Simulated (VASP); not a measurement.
# Fe2As: U from linear response

Aim: the Hubbard U of Fe2As from the response of a shell to a shift of its potential. The start is a cell from a database of measured crystal structures.

Method: PBEsol, spin-polarised from a ferromagnetic start; plane waves and PAW (Fe, Fe, As), in the first sound run; inputs show where later runs differ, in VASP 6.6.1.

The database entry behind the starting cell is an old determination (1935), so it need not match the best structure at ambient conditions.

## 1. The structure

The structure is tetragonal, space group P4/nmm (No. 129). Conventional cell: a = 3.627 Å, b = 3.627 Å, c = 5.973 Å, α = 90.00°, β = 90.00°, γ = 90.00°. Nearest to Fe lie 5 As at 2.42 to 2.59 Å and 4 Fe at 2.68 Å. Fe has 4 As at 2.41 Å and 8 Fe at 2.56 to 2.68 Å nearest. Nearest to As lie 9 Fe at 2.41 to 2.59 Å. Farther neighbours are not listed.

Coordinates:

```cif
data_structure
_symmetry_space_group_name_H-M 'P4/nmm:1'
_symmetry_Int_Tables_number 129
_cell_length_a 3.6270
_cell_length_b 3.6270
_cell_length_c 5.9730
_cell_angle_alpha 90.000
_cell_angle_beta 90.000
_cell_angle_gamma 90.000
_cell_volume 78.58
loop_
_atom_site_label
_atom_site_type_symbol
_atom_site_symmetry_multiplicity
_atom_site_Wyckoff_symbol
_atom_site_fract_x
_atom_site_fract_y
_atom_site_fract_z
_atom_site_occupancy
Fe1 Fe 2 c 0.50000 0.00000 0.67000 1
Fe2 Fe 2 a 0.50000 0.50000 0.00000 1
As1 As 2 c 0.50000 0.00000 0.26500 1
```

## 2. Ground state

The shifted atom is typed as a species of its own, and density and orbitals are saved as the common start.

Input file INCAR:

```
SYSTEM = Fe2As
PREC = Accurate
ENCUT = 350
EDIFF = 1E-06
NELM = 150
ISMEAR = 1
SIGMA = 0.1
LREAL = .FALSE.
ALGO = Normal
GGA = PS
NBANDS = 30
ISPIN = 2
MAGMOM = 3 3 3 3 0 0
LMAXMIX = 4
LORBIT = 11
LWAVE = .TRUE.
LCHARG = .TRUE.
KPAR = 2
AMIX = 0.2
BMIX = 1E-04
AMIX_MAG = 0.8
BMIX_MAG = 1E-04
```

Input file POSCAR:

```
Fe2As
1.0
    3.6270000000      0.0000000000      0.0000000000
    0.0000000000      3.6270000000      0.0000000000
    0.0000000000      0.0000000000      5.9730000000
Fe Fe As
1 3 2
Direct
    0.5000000000      0.0000000000      0.6700000000
    0.0000000000      0.5000000000      0.3300000000
    0.5000000000      0.5000000000      0.0000000000
    0.0000000000      0.0000000000      0.0000000000
    0.5000000000      0.0000000000      0.2650000000
    0.0000000000      0.5000000000      0.7350000000
```

Input file KPOINTS:

```
Automatic mesh
0
Gamma
4 4 3
0 0 0
```

PAW data sets: Fe, Fe and As (PBE family, release 64).

Command:

```sh
$ mpirun -np 2 vasp_std
```

The program printed:

```text
[banner, memory and clock lines left out]
running    2 mpi-ranks, on    1 nodes
 distrk:  each k-point on    1 cores,    2 groups
 distr:  one band on    1 cores,    1 groups

 POSCAR found type information on POSCAR FeFeAs
 POSCAR found :  3 types and       6 ions
|                                                                             |
|               ----> ADVICE to this user running VASP <----                  |
|                                                                             |
|     You enforced a specific xc type in the INCAR file but a different       |
|     [... a line on the potential file left out ...]
|     I HOPE YOU KNOW WHAT YOU ARE DOING!                                     |
|                                                                             |

 LDA part: xc-table for (Slater+PW92), standard interpolation
 POSCAR, INCAR and KPOINTS ok, starting setup
 FFT: planning ... GRIDC
 FFT: planning ... GRID_SOFT
 FFT: planning ... GRID
 WAVECAR not read
 entering main loop
       N       E                     dE             d eps       ncg     rms          rms(c)
DAV:   1     0.270620544269E+03    0.27062E+03   -0.14081E+04  1440   0.120E+03
DAV:   2    -0.288796694906E+02   -0.29950E+03   -0.28574E+03  1440   0.324E+02
DAV:   3    -0.499373313627E+02   -0.21058E+02   -0.19351E+02  1746   0.102E+02
DAV:   4    -0.508104600942E+02   -0.87313E+00   -0.85924E+00  1716   0.208E+01
DAV:   5    -0.508364002248E+02   -0.25940E-01   -0.25921E-01  1756   0.295E+00    0.250E+01
DAV:   6    -0.539376698807E+02   -0.31013E+01   -0.37500E+01  2216   0.877E+01    0.426E+01
DAV:   7    -0.478216939994E+02    0.61160E+01   -0.36282E+01  2178   0.807E+01    0.185E+01
DAV:   8    -0.466484456275E+02    0.11732E+01   -0.47570E+00  2418   0.321E+01    0.755E+00
DAV:   9    -0.465383508745E+02    0.11009E+00   -0.77944E-01  1882   0.105E+01    0.396E+00
DAV:  10    -0.465016847979E+02    0.36666E-01   -0.15198E-01  1886   0.408E+00    0.246E+00
DAV:  11    -0.465285780730E+02   -0.26893E-01   -0.16011E-01  2198   0.540E+00    0.345E+00
DAV:  12    -0.464944210586E+02    0.34157E-01   -0.14744E-01  2308   0.517E+00    0.106E+00
DAV:  13    -0.464924334894E+02    0.19876E-02   -0.11953E-02  1936   0.117E+00    0.520E-01
DAV:  14    -0.464919371901E+02    0.49630E-03   -0.21616E-03  1906   0.441E-01    0.229E-01
DAV:  15    -0.464918673506E+02    0.69839E-04   -0.93102E-04  1978   0.376E-01    0.118E-01
DAV:  16    -0.464918862355E+02   -0.18885E-04   -0.20425E-04  1972   0.215E-01    0.537E-02
DAV:  17    -0.464918796481E+02    0.65875E-05   -0.32833E-05  1944   0.674E-02    0.331E-02
DAV:  18    -0.464918749602E+02    0.46878E-05   -0.16100E-05  2040   0.531E-02    0.152E-02
DAV:  19    -0.464918760773E+02   -0.11171E-05   -0.60937E-06  1136   0.246E-02    0.106E-02
DAV:  20    -0.464918767038E+02   -0.62645E-06   -0.87959E-07   720   0.188E-02
   1 F= -.46491877E+02 E0= -.46493509E+02  d E =0.489617E-02  mag=     6.0691
 writing wavefunctions
```

Wall time 31 s (2 MPI ranks of AMD EPYC 7R43, shared host); peak memory 0.28 GiB; 60 s of CPU time.

The logs omit lines about the potential files and the build; timing stands in the text.

Parts of OUTCAR (step 2):

```text
ion  position               nearest neighbor table
   1  0.500  0.000  0.670-   5 2.42   6 2.59   6 2.59   6 2.59   6 2.59   3 2.68   4 2.68   4 2.68
                             3 2.68
   2  0.000  0.500  0.330-   6 2.42   5 2.59   5 2.59   5 2.59   5 2.59   3 2.68   3 2.68   4 2.68
                             4 2.68
   3  0.500  0.500  0.000-   5 2.41   6 2.41   5 2.41   6 2.41   4 2.56   4 2.56   4 2.56   4 2.56
                             2 2.68   1 2.68   2 2.68   1 2.68
   4  0.000  0.000  0.000-   5 2.41   6 2.41   6 2.41   5 2.41   3 2.56   3 2.56   3 2.56   3 2.56
                             1 2.68   2 2.68   2 2.68   1 2.68
   5  0.500  0.000  0.265-   3 2.41   4 2.41   3 2.41   4 2.41   1 2.42   2 2.59   2 2.59   2 2.59
                             2 2.59
   6  0.000  0.500  0.735-   3 2.41   4 2.41   4 2.41   3 2.41   2 2.42   1 2.59   1 2.59   1 2.59
                             1 2.59

  LATTYP: Found a simple tetragonal cell.
 ALAT       =     3.6270000000
 C/A-ratio  =     1.6468155500

 Subroutine GETGRP returns: Found  8 space group operations
 (whereof  4 operations were pure point group operations)

The static configuration has the point symmetry C_2v.
 The point group associated with its full space group is C_4v.

 Found     12 irreducible k-points:

   k-points           NKPTS =     12   k-points in BZ     NKDIM =     12   number of bands    NBANDS=     30

   dimension x,y,z NGX =    24 NGY =   24 NGZ =   36
   dimension x,y,z NGXF=    48 NGYF=   48 NGZF=   72

   ENCUT  =  350.0 eV  25.72 Ry    5.07 a.u.   5.53  5.53  9.11*2*pi/ulx,y,z

   NELECT =      42.0000    total number of electrons

 k-points in reciprocal lattice and weights: Automatic mesh
   0.00000000  0.00000000  0.00000000       0.021
   0.25000000  0.00000000  0.00000000       0.083
   0.50000000  0.00000000  0.00000000       0.042
   0.25000000  0.25000000  0.00000000       0.083
   0.50000000  0.25000000  0.00000000       0.083
   0.50000000  0.50000000  0.00000000       0.021
   0.00000000  0.00000000  0.33333333       0.042
   0.25000000  0.00000000  0.33333333       0.167
   0.50000000  0.00000000  0.33333333       0.083
   0.25000000  0.25000000  0.33333333       0.167
   0.50000000  0.25000000  0.33333333       0.167
   0.50000000  0.50000000  0.33333333       0.042

 average (electrostatic) potential at core
       1 -42.2765       2 -42.2765       3 -42.1177       4 -42.1177       5 -48.0732
       6 -48.0732

 E-fermi :   6.8702

 spin component 1
 k-point     1 :       0.0000    0.0000    0.0000
  band No.  band energies     occupation
    ...
     20       5.6656      1.00000
     21       6.2284      1.00000
     22       6.2739      1.00000
     23       6.2739      1.00000
     24       6.4745      1.00000
     25       7.3805     -0.00000
     26       8.2731     -0.00000
     27       9.1019      0.00000
     28       9.1019      0.00000
     29       9.1144      0.00000
    ...

 k-point     2 :       0.2500    0.0000    0.0000
  band No.  band energies     occupation
    ...
     20       5.7457      1.00000
     21       5.9743      1.00000
     22       6.2339      1.00000
     23       6.2514      1.00000
     24       6.2720      1.00000
     25       7.4708     -0.00000
     26       7.5977     -0.00000
     27       8.2609     -0.00000
     28       9.6570      0.00000
     29      11.2249      0.00000
    ...

 k-point     3 :       0.5000    0.0000    0.0000
  band No.  band energies     occupation
    ...
     20       5.5111      1.00000
     21       5.7452      1.00000
     22       5.7452      1.00000
     23       6.4125      1.00000
     24       6.4125      1.00000
     25       7.1845     -0.00004
     26       7.1845     -0.00004
     27       9.4958      0.00000
     28       9.4958      0.00000
     29      11.6375      0.00000
    ...

 k-point     4 :       0.2500    0.2500    0.0000
  band No.  band energies     occupation
    ...
     20       5.6741      1.00000
     21       5.8948      1.00000
     22       6.0442      1.00000
     23       6.1142      1.00000
     24       6.1477      1.00000
     25       7.2898     -0.00000
     26       7.6354     -0.00000
     27       7.6824     -0.00000
     28       7.9829     -0.00000
     29      11.4185      0.00000
    ...

 k-point     5 :       0.5000    0.2500    0.0000
  band No.  band energies     occupation
    ...
     20       5.4164      1.00000
     21       6.0342      1.00000
     22       6.0342      1.00000
     23       6.2779      1.00000
     24       6.2779      1.00000
     25       7.0448     -0.01656
     26       7.0449     -0.01656
     27       7.5840     -0.00000
     28       7.5840     -0.00000
     29      10.6048      0.00000
    ...

 k-point     6 :       0.5000    0.5000    0.0000
  band No.  band energies     occupation
    ...
     22       6.0846      1.00000
     23       6.1979      1.00000
     24       6.1980      1.00000
     25       6.4155      1.00000
     26       6.4155      1.00000
     27       7.3473     -0.00000
     28       7.3473     -0.00000
     29       9.1884      0.00000
     30       9.1884      0.00000

  Total       -5.5822183     -5.5822183     -7.3431694      0.0000000      0.0000000      0.0000000
  in kB     -113.8229326   -113.8229326   -149.7291989      0.0000000      0.0000000      0.0000000
  external PRESSURE =    -125.7916881 kB  Pullay stress =       0.0000000 kB

  energy-cutoff  :      350.00
  volume of cell :       78.58
      direct lattice vectors                 reciprocal lattice vectors
     3.627000000  0.000000000  0.000000000     0.275709953  0.000000000  0.000000000
     0.000000000  3.627000000  0.000000000     0.000000000  0.275709953  0.000000000
     0.000000000  0.000000000  5.973000000     0.000000000  0.000000000  0.167420057

 POSITION                                       TOTAL-FORCE (eV/Angst)
 -----------------------------------------------------------------------------------
      1.81350      0.00000      4.00191         0.000000      0.000000      0.177825
      0.00000      1.81350      1.97109         0.000000      0.000000     -0.177916
      1.81350      1.81350      0.00000         0.000000      0.000000      0.000122
      0.00000      0.00000      0.00000         0.000000      0.000000      0.000122
      1.81350      0.00000      1.58285         0.000000      0.000000     -0.198882
      0.00000      1.81350      4.39015         0.000000      0.000000      0.198730
 -----------------------------------------------------------------------------------
    total drift:                                0.000000     -0.000000      0.000197

  FREE ENERGIE OF THE ION-ELECTRON SYSTEM (eV)
  ---------------------------------------------------
  free  energy   TOTEN  =       -46.4918767038 eV

  energy  without entropy=      -46.4967728744  energy(sigma->0) =      -46.49350876

 total charge
# of ion       s       p       d       tot
------------------------------------------
    1        0.356   0.389   6.321   7.065
    2        0.356   0.389   6.321   7.065
    3        0.417   0.559   6.456   7.432
    4        0.417   0.559   6.456   7.432
    5        1.181   1.548   0.118   2.847
    6        1.181   1.548   0.118   2.847
--------------------------------------------------
tot          3.908   4.991  25.790  34.689

 magnetization (x)
# of ion       s       p       d       tot
------------------------------------------
    1        0.013  -0.000   2.167   2.180
    2        0.013  -0.000   2.167   2.180
    3       -0.003  -0.011   0.976   0.962
    4       -0.003  -0.011   0.976   0.962
    5        0.005  -0.069  -0.005  -0.069
    6        0.005  -0.069  -0.005  -0.069
--------------------------------------------------
tot          0.030  -0.162   6.275   6.144

[... 6 further parts left out ...]
```

The magnetic state follows from one typed start and may not be the lowest. The k-mesh is coarse for a metal. LASPH is off, so gradient terms of the non-spherical density inside the spheres are left out; for open d or f shells this can shift gaps and moments. The PAW data sets were made with PBE, which is usual practice but a small mismatch for other functionals.

This step gave:

```yaml
electronic_cycles: 20
electrons: 42
free_energy_toten: -46.49 eV
energy_at_zero_smearing: -46.49 eV
fermi_energy: 6.870 eV
moment_of_the_cell_from_the_last_line_of_the_log: 6.069 μB
labelled_metallic_from_the_levels_on_this_mesh: yes
```

Spin moment in the PAW sphere by atom:

```
atom  spin moment in the PAW sphere (μB)
 Fe1                                2.18
 Fe2                                2.18
 Fe3                                0.96
 Fe4                                0.96
 As5                               -0.07
 As6                               -0.07
```

Force by atom:

```
atom  x (eV/Å)  y (eV/Å)  z (eV/Å)   size
 Fe1     0.000     0.000     0.178  0.178
 Fe2     0.000     0.000    -0.178  0.178
 Fe3     0.000     0.000     0.000  0.000
 Fe4     0.000     0.000     0.000  0.000
 As5     0.000     0.000    -0.199  0.199
 As6     0.000     0.000     0.199  0.199
```

## 3. Shifted potential, frozen density, alpha -0.2

This step: PBEsol, with a shift of one shell's potential, spin-polarised from a ferromagnetic start; plane waves and PAW (Fe, Fe, As) (VASP 6.6.1).

With the density held, the shell's charge shows the bare response.

INCAR, as its differences from that of step 2:

```diff
@@ -15,4 +15,4 @@
 LORBIT = 11
-LWAVE = .TRUE.
-LCHARG = .TRUE.
+LWAVE = .FALSE.
+LCHARG = .FALSE.
 KPAR = 2
@@ -22 +22,7 @@
 BMIX_MAG = 1E-04
+LDAU = .TRUE.
+LDAUTYPE = 3
+LDAUL = 2 -1 -1
+LDAUU = -0.2 0 0
+LDAUJ = -0.2 0 0
+ICHARG = 11
```

POSCAR is that of step 2.

KPOINTS is that of step 2.

The run starts from files that an earlier step left in the folder.

Command:

```sh
$ mpirun -np 2 vasp_std
```

The program printed:

```text
[banner, memory and clock lines left out]
running    2 mpi-ranks, on    1 nodes
 distrk:  each k-point on    1 cores,    2 groups
 distr:  one band on    1 cores,    1 groups

 POSCAR found type information on POSCAR FeFeAs
 POSCAR found :  3 types and       6 ions
 [... a notice as in an earlier step ...]

 LDA part: xc-table for (Slater+PW92), standard interpolation
 found WAVECAR, reading the header
 WARNING: stress and forces are not correct
 POSCAR, INCAR and KPOINTS ok, starting setup
 FFT: planning ... GRIDC
 FFT: planning ... GRID_SOFT
 FFT: planning ... GRID
 reading WAVECAR
 the WAVECAR file was read successfully
 charge density read from file: CHGCAR, Fe2As
magnetization read from file: component  1
 entering main loop
       N       E                     dE             d eps       ncg     rms          rms(c)
DAV:   1    -0.452528133601E+02   -0.45253E+02   -0.95683E-02  2400   0.263E+00
DAV:   2    -0.452532043349E+02   -0.39097E-03   -0.39097E-03  1440   0.466E-01
DAV:   3    -0.452532058209E+02   -0.14860E-05   -0.14847E-05  1674   0.250E-02
DAV:   4    -0.452532058460E+02   -0.25106E-07   -0.26363E-07   814   0.300E-03
   1 F= -.45253206E+02 E0= -.45253981E+02  d E =0.232416E-02  mag=     6.0691
```

Run time: 8.2 s. Hardware: 2 MPI ranks; peak memory 0.27 GiB.

Parts of OUTCAR (step 3):

```text
 Found     12 irreducible k-points:

   NELECT =      42.0000    total number of electrons

 E-fermi :   6.9247

 spin component 1
 k-point     1 :       0.0000    0.0000    0.0000
  band No.  band energies     occupation
    ...
     20       5.7472      1.00000
     21       6.2502      1.00000
     22       6.2782      1.00000
     23       6.2782      1.00000
     24       6.4748      1.00000
     25       7.3807     -0.00000
     26       8.3086     -0.00000
     27       9.1037      0.00000
     28       9.1037      0.00000
     29       9.1158      0.00000
    ...

 k-point     2 :       0.2500    0.0000    0.0000
  band No.  band energies     occupation
    ...
     20       5.7768      1.00000
     21       5.9984      1.00000
     22       6.2538      1.00000
     23       6.2722      1.00000
     24       6.2963      1.00000
     25       7.4841     -0.00000
     26       7.6100     -0.00000
     27       8.2886     -0.00000
     28       9.6693      0.00000
     29      11.2318      0.00000
    ...

 k-point     3 :       0.5000    0.0000    0.0000
  band No.  band energies     occupation
    ...
     20       5.5212      1.00000
     21       5.7452      1.00000
     22       5.8323      1.00000
     23       6.4346      1.00000
     24       6.4709      1.00000
     25       7.1946     -0.00045
     26       7.2332     -0.00006
     27       9.4958      0.00000
     28       9.5481      0.00000
     29      11.6376      0.00000
    ...

 k-point     4 :       0.2500    0.2500    0.0000
  band No.  band energies     occupation
    ...
     20       5.7537      1.00000
     21       5.9382      1.00000
     22       6.0481      1.00000
     23       6.1653      1.00000
     24       6.1749      1.00000
     25       7.2952     -0.00000
     26       7.6587     -0.00000
     27       7.7001     -0.00000
     28       8.0041     -0.00000
     29      11.4264      0.00000
    ...

  Total       -5.6814002     -5.6814002     -7.1502434      0.0000000      0.0000000      0.0000000
  in kB     -115.8452784   -115.8452784   -145.7953871      0.0000000      0.0000000      0.0000000
  external PRESSURE =    -125.8286479 kB  Pullay stress =       0.0000000 kB

 POSITION                                       TOTAL-FORCE (eV/Angst)
 -----------------------------------------------------------------------------------
      1.81350      0.00000      4.00191         0.000000      0.000000      0.310433
      0.00000      1.81350      1.97109         0.000000      0.000000     -0.323050
      1.81350      1.81350      0.00000         0.000000      0.000000      0.126450
      0.00000      0.00000      0.00000         0.000000      0.000000      0.126450
      1.81350      0.00000      1.58285         0.000000      0.000000     -0.602242
      0.00000      1.81350      4.39015         0.000000      0.000000      0.361958
 -----------------------------------------------------------------------------------
    total drift:                                0.000000     -0.000000      0.275001

  FREE ENERGIE OF THE ION-ELECTRON SYSTEM (eV)
  ---------------------------------------------------
  free  energy   TOTEN  =       -45.2532058460 eV

  energy  without entropy=      -45.2555300049  energy(sigma->0) =      -45.25398057

 total charge
# of ion       s       p       d       tot
------------------------------------------
    1        0.355   0.390   6.016   6.761
    2        0.357   0.391   6.392   7.139
    3        0.418   0.562   6.549   7.528
    4        0.418   0.562   6.549   7.528
    5        1.182   1.552   0.119   2.853
    6        1.181   1.553   0.119   2.853
--------------------------------------------------
tot          3.910   5.009  25.745  34.664

 magnetization (x)
# of ion       s       p       d       tot
------------------------------------------
    1        0.015  -0.001   2.352   2.366
    2        0.013  -0.001   2.117   2.128
    3       -0.004  -0.012   0.907   0.892
    4       -0.004  -0.012   0.907   0.892
    5        0.004  -0.069  -0.006  -0.070
    6        0.005  -0.074  -0.004  -0.074
--------------------------------------------------
tot          0.029  -0.169   6.273   6.133

[... 9 parts as in an earlier step ...]

[... 9 further parts left out ...]
```

Numbers from this step:

- electronic cycles: 4
- free energy (TOTEN): -45.25 eV
- energy at zero smearing: -45.25 eV
- Fermi energy: 6.925 eV

Spin moment in the PAW sphere by atom:

```
atom  spin moment in the PAW sphere (μB)
 Fe1                                2.37
 Fe2                                2.13
 Fe3                                0.89
 Fe4                                0.89
 As5                               -0.07
 As6                               -0.07
```

Energy at zero smearing: -45.25398 eV.

[end of part 1 of 3]

[Lines on the potential files, build, host, timing and source positions are cut from VASP's logs without a mark.]

[Logs are printed without paths, hosts, clocks, repeated set-up lines and the standing remarks that a program may print on its own settings, such as how far it seeks lower states.]

[Hosts, paths, dates, database ids (printed as entryN), source tags and the programs' standing remarks are cut or masked in the printed files.]

[In band tables of VASP the shares of atoms and orbitals are scaled to a sum of 1 inside the atoms' spheres.]

[Runs that stopped without an error message from VASP are left out.]
